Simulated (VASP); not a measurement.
Calculation: PBE GGA, VASP's PBE PAW potentials (set 64) (plane waves; VASP).

A VASP calculation is set up with these files.

### POSCAR
```
ZnGeP2
1
   -2.7513196416     2.7513196416     5.4087156592
    2.7513196416    -2.7513196416     5.4087156592
    2.7513196416     2.7513196416    -5.4087156592
Zn Ge P
2 2 4
Direct
  0.0000000000   0.0000000000   0.0000000000
  0.7500000000   0.2500000000   0.5000000000
  0.5000000000   0.5000000000   0.0000000000
  0.2500000000   0.7500000000   0.5000000000
  0.8750000000   0.8707994515   0.4957994515
  0.1292005485   0.6250000000   0.0042005485
  0.3750000000   0.3792005485   0.5042005485
  0.6207994515   0.1250000000   0.9957994515
```

### INCAR
```
LWAVE = F
ALGO = Normal
SYSTEM = ZnGeP2
LCHARG = F
ICHARG = 11
LREAL = F   ! projection in real space or not
ISMEAR = 0   ! Gaussian
LASPH = T   ! aspherical one-centre terms
ENCUT = 400
SIGMA = 0.05   ! width (eV)
LORBIT = 11
GGA = PE
LMAXMIX = 4   ! l cut-off of mixed one-centre charges
NELM = 100   ! most electronic steps
PREC = Accurate
EDIFF = 1E-7   ! SCF stop (eV)
```

File KPOINTS:
```
k-points along high-symmetry lines
10
Line-mode
Reciprocal
  0.000000   0.000000   0.000000 ! GAMMA
  0.000000  -0.000000   0.500000 ! X

  0.000000  -0.000000   0.500000 ! X
  0.250000   0.250000   0.250000 ! P

  0.250000   0.250000   0.250000 ! P
  0.000000   0.500000   0.000000 ! N

  0.000000   0.500000   0.000000 ! N
  0.000000   0.000000   0.000000 ! GAMMA

  0.000000   0.000000   0.000000 ! GAMMA
  0.500000   0.500000  -0.500000 ! M

  0.500000   0.500000  -0.500000 ! M
  0.314975   0.685025  -0.314975 ! S

 -0.314975   0.314975   0.314975 ! S_0
  0.000000   0.000000   0.000000 ! GAMMA

  0.000000  -0.000000   0.500000 ! X
 -0.129950   0.129950   0.500000 ! R

  0.500000   0.500000  -0.129950 ! G
  0.500000   0.500000  -0.500000 ! M
```

POTCAR, in this order: Zn Ge_d P (PBE.64 set). Program: vasp_std. Read from the step before: CHGCAR.

Output

File OSZICAR:
```
       N       E                     dE             d eps       ncg     rms          rms(c)
DAV:   1     0.610703972068E+03    0.61070E+03   -0.29279E+04  9245   0.268E+03
DAV:   2     0.740159920353E+02   -0.53669E+03   -0.52313E+03  7748   0.728E+02
DAV:   3    -0.270209216894E+02   -0.10104E+03   -0.99004E+02  8593   0.188E+02
DAV:   4    -0.332151127568E+02   -0.61942E+01   -0.61653E+01  9455   0.527E+01
DAV:   5    -0.333573264890E+02   -0.14221E+00   -0.14206E+00  9283   0.839E+00
DAV:   6    -0.333622426878E+02   -0.49162E-02   -0.49152E-02 10510   0.140E+00
DAV:   7    -0.333623942032E+02   -0.15152E-03   -0.15150E-03 10547   0.208E-01
DAV:   8    -0.333623989381E+02   -0.47349E-05   -0.47347E-05 10631   0.315E-02
DAV:   9    -0.333623990791E+02   -0.14103E-06   -0.14111E-06  8196   0.498E-03
DAV:  10    -0.333623990857E+02   -0.66302E-08   -0.66107E-08  6599   0.120E-03
   1 F= -.33362399E+02 E0= -.33362399E+02  d E =-.229864E-19
```

OUTCAR:
```
 val. band max:        4.1135975086   @ k =   0.0000   0.0000   0.0000

 cond. band min:       5.2725582704   @ k =   0.0000   0.0000   0.5000



 k-point     1 :       0.0000    0.0000    0.0000
  band No.  band energies     occupation
      1     -20.7058      2.00000
      2     -20.7044      2.00000
      3     -20.7044      2.00000
      4     -20.7003      2.00000
      5     -20.6949      2.00000
      6     -20.6949      2.00000
      7     -20.6760      2.00000
      8     -20.6729      2.00000
      9     -20.6706      2.00000
     10     -20.6678      2.00000
     11      -8.9213      2.00000
     12      -5.9883      2.00000
     13      -5.9883      2.00000
     14      -5.9863      2.00000
     15      -5.0924      2.00000
     16      -2.8162      2.00000
     17      -2.7556      2.00000
     18      -2.7231      2.00000
     19      -2.7231      2.00000
     20      -2.6661      2.00000
     21      -2.5762      2.00000
     22      -2.5756      2.00000
     23      -2.4556      2.00000
     24      -2.4374      2.00000
     25      -2.4208      2.00000
     26      -2.4208      2.00000
     27      -0.7804      2.00000
     28      -0.0274      2.00000
     29      -0.0274      2.00000
     30       0.2734      2.00000
     31       0.5786      2.00000
     32       1.6158      2.00000
     33       1.6158      2.00000
     34       4.0209      2.00000
     35       4.0209      2.00000
     36       4.1136      2.00000
     37       5.3148      0.00000
     38       5.5533      0.00000
     39       5.7478      0.00000
     40       7.2657      0.00000
     41       7.2657      0.00000
     42       7.3934      0.00000
     43       8.8739      0.00000

 k-point     2 :       0.0000    0.0000    0.0556
  band No.  band energies     occupation
      1     -20.7059      2.00000
      2     -20.7044      2.00000
      3     -20.7043      2.00000
      4     -20.7003      2.00000
      5     -20.6950      2.00000
      6     -20.6949      2.00000
...
```

The density is held fixed in this step, so its total energy and stress have no physical meaning.

The compound is ZnGeP2 in the chalcopyrite structure. It was relaxed first.
